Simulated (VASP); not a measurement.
A 71-atom supercell of TiO₂ (rutile) holds Ti vacancy in charge state -1. It is relaxed twice, with the total moment held at 1 and at 3 μB. All values below come from PBE GGA, VASP's PBE PAW potentials (set 64) (plane waves; VASP 6.6.1). Run with PREC = Normal, LREAL = Auto, ISYM = 0, NELECT = 381.0, EDIFF = 1E-5, 400 eV cut-off, 1×1×1 Γ-centred mesh, Gaussian smearing of 0.050 eV, potentials Ti O.

The cell is charged, with a uniform compensating background. The supercell is sampled at Γ alone, which is coarse: total energies, pressure and levels can be off, energies of defects by several tenths of an eV.

### Question
Which spin state lies lower, and by how much?

### Answer
The state with 1 μB lies lower, by 0.28 eV.

The cell is a supercell with a defect, built from TiO2 (rutile).
